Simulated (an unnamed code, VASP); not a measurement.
**Si2Ag in VASP and in the unnamed code**

```xyz
3
Lattice="3.5176 0.0000 0.0000 -1.7588 3.0463 0.0000 0.0000 0.0000 3.7990" Properties=species:S:1:pos:R:3 pbc="T T T"
Si   -0.0002    2.0310    1.8995
Si    1.7586    1.0153    1.8995
Ag    0.0000    0.0000    0.0000
```

The cell was built by a generator and needn't be a form met in nature.

Alike in both runs: task single point; functional PBE; k mesh 6 × 6 × 5; no spin polarisation.

|  | VASP | unnamed code |
| --- | --- | --- |
| version | VASP 6.6.1 | unnamed code |
| potentials or method | VASP PAW PBE potentials, release 64 (Si, Ag) | PAW plane waves |
| plane-wave cutoff (eV) | 520 | 420 |
| occupations | fermi-dirac, width 0.1 eV | fermi-dirac |
| valence electrons in the cell | 19 | 27 |

|  | VASP | unnamed code | unnamed code less VASP |
| --- | --- | --- | --- |
| gap on the k mesh at the Fermi level (eV) | none | none | - |
| rms of the force components (eV/Å) | 0.003 | 0.000 | -0.0033 |

Atom by atom the forces differ by 0.003 eV/Å (rms over components). A gap of «none» marks a metal or a gap that the smearing closes. The two sets of potentials don't hold the same shells in valence. The unnamed code warned: «structure_snapped_to_symmetry».

Time and hardware:

- unnamed code: 1.6 s of wall time on 1 thread of an Arm Neoverse V1, started by `dft run input.yaml --threads 1 --pin off --max-ram 2560MiB --backend cpu --events-out ev --progress --plain --runs-dir out`.

Each time is that of a single run on a host shared with other jobs, which can slow it. A run may also have computed things that aren't shown. The unnamed code was a development build.
